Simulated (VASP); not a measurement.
All values below come from PBE GGA, VASP's PBE PAW potentials (set 64) (plane waves; VASP 6.6.1).

VASP input:

File POSCAR:
```
La
1
    1.9405930000    -3.2402980000     0.0000000000
    1.9405930000     3.2402980000     0.0000000000
    0.0000000000     0.0000000000    12.0553800000
La
4
Direct
  0.0000000000   0.0000000000   0.5000000000
  0.0000000000   0.0000000000   0.0000000000
  0.3333330000   0.6666670000   0.2500000000
  0.6897900000   0.3564560000   0.7500000000
```

### INCAR
```
# general
SYSTEM    =  La
PREC      =  Accurate
ENCUT     =  400
LREAL     =  .False.
LASPH     =  .True.
KSPACING  =  0.5
KGAMMA    =  .False.

# electronic loop
EDIFF     =  1E-6
NELM      =  100
ALGO      =  Normal
LMAXMIX   =  6

# smearing
ISMEAR    =  1
SIGMA     =  0.1

# functional
GGA       =  PE

# ions
ISIF      =  2

# output
LWAVE     =  .False.
LCHARG    =  .False.
```

POTCAR, in this order: La (PBE.64 set). Program: vasp_std.

The resulting files:

**OSZICAR**
```
       N       E                     dE             d eps       ncg     rms          rms(c)
DAV:   1     0.540664553215E+03    0.54066E+03   -0.12818E+04   416   0.187E+03
DAV:   2     0.947908434741E+02   -0.44587E+03   -0.44123E+03   624   0.441E+02
DAV:   3    -0.581452484108E+01   -0.10061E+03   -0.99748E+02   752   0.258E+02
DAV:   4    -0.177258578435E+02   -0.11911E+02   -0.11749E+02   768   0.857E+01
DAV:   5    -0.193902234315E+02   -0.16644E+01   -0.16376E+01   832   0.288E+01    0.477E+00
DAV:   6    -0.195667387274E+02   -0.17652E+00   -0.20790E+00   816   0.106E+01    0.244E+00
DAV:   7    -0.195931144865E+02   -0.26376E-01   -0.36832E-01   824   0.439E+00    0.726E-01
DAV:   8    -0.195950628599E+02   -0.19484E-02   -0.69097E-02   784   0.190E+00    0.319E-01
DAV:   9    -0.195981099706E+02   -0.30471E-02   -0.13577E-02   768   0.800E-01    0.198E-01
DAV:  10    -0.195987329688E+02   -0.62300E-03   -0.19656E-03   832   0.313E-01    0.169E-01
DAV:  11    -0.196000422229E+02   -0.13093E-02   -0.38701E-03   688   0.436E-01    0.739E-02
DAV:  12    -0.196001216827E+02   -0.79460E-04   -0.12620E-03   776   0.246E-01    0.264E-02
DAV:  13    -0.196001159633E+02    0.57195E-05   -0.15328E-04   768   0.930E-02    0.194E-02
DAV:  14    -0.196001186678E+02   -0.27045E-05   -0.32158E-05   640   0.454E-02    0.516E-03
DAV:  15    -0.196001185072E+02    0.16057E-06   -0.57628E-06   632   0.240E-02
   1 F= -.19600119E+02 E0= -.19598638E+02  d E =-.444230E-02
```

OUTCAR:
```
------------------------ aborting loop because EDIFF is reached ----------------------------------------
  FORCE on cell =-STRESS in cart. coord.  units (eV):
  Direction    XX          YY          ZZ          XY          YZ          ZX
  --------------------------------------------------------------------------------------
  Total       -0.8447142     -0.9032207     -0.1930601      0.0755375      0.0000000      0.0000000
  in kB       -8.9266819     -9.5449607     -2.0402003      0.7982574      0.0000000      0.0000000
  external PRESSURE =      -6.8372809 kB  Pullay stress =       0.0000000 kB
  volume of cell :      151.61
      direct lattice vectors                 reciprocal lattice vectors
     1.940593000 -3.240298000  0.000000000     0.257653202 -0.154306795  0.000000000
     1.940593000  3.240298000  0.000000000     0.257653202  0.154306795  0.000000000
     0.000000000  0.000000000 12.055380000     0.000000000  0.000000000  0.082950517
 POSITION                                       TOTAL-FORCE (eV/Angst)
 -----------------------------------------------------------------------------------
      0.00000      0.00000      6.02769         0.028719     -0.003186      0.000542
      0.00000      0.00000      0.00000         0.028719     -0.003186     -0.000542
      1.94059      1.08010      3.01384         0.005080      0.077808      0.000000
      2.03034     -1.08010      9.04153        -0.062517     -0.071436      0.000000
 -----------------------------------------------------------------------------------
    total drift:                               -0.000428     -0.000106     -0.000000
  FREE ENERGIE OF THE ION-ELECTRON SYSTEM (eV)
  ---------------------------------------------------
  free  energy   TOTEN  =       -19.6001185072 eV

  energy  without entropy=      -19.5956762120  energy(sigma->0) =      -19.59863774
```
(Selected blocks of OUTCAR.)

The crystal is La in a distorted dhcp structure: the cell is strained off hexagonal and the fourth atom is moved off its ideal site. The cell was not relaxed at this level. The run is one of a series of settings (KGAMMA = .FALSE., KSPACING = 0.5, KPOINTS file removed against the base run). Its k-mesh is coarse for a metal (8 irreducible points, shifted off Γ, where the base run has an 8 × 8 × 3 mesh), so the small forces and the stress may not be converged.
